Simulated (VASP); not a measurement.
Data:

```
MnSb
1.0
    2.08422    -3.60998     0.00000
    2.08422     3.60998     0.00000
    0.00000     0.00000     5.69407
Mn Sb
2 2
Direct
  0.00000   0.00000   0.50000
  0.00000   0.00000   0.00000
  0.33333   0.66667   0.25000
  0.66667   0.33333   0.75000
```
Starting moments (μB, in the order of the record's atoms Mn Mn Sb Sb): 3.5 3.5 -0.1 -0.1.

All values below come from RPBE GGA, VASP's PBE PAW potentials (set 64) (plane waves; VASP). Settings: 520 eV cut-off, 10×10×6 Γ-centred mesh, tetrahedra with Blöchl corrections, potentials Mn_pv Sb.

The cores are frozen, which limits the accuracy of field gradients.

### Question
Give the principal components of the electric field gradient (V/Å²) and the asymmetry η at each nucleus.

### Answer

```
atom    Vxx    Vyy    Vzz     η
----  -----  -----  -----  ----
Mn1    21.4   21.4  -42.7  0.00
Mn2    21.4   21.4  -42.7  0.00
Sb3   -22.0  -22.0   43.9  0.00
Sb4   -22.0  -22.0   43.9  0.00
```

The compound is MnSb in the NiAs type structure. It was relaxed first.
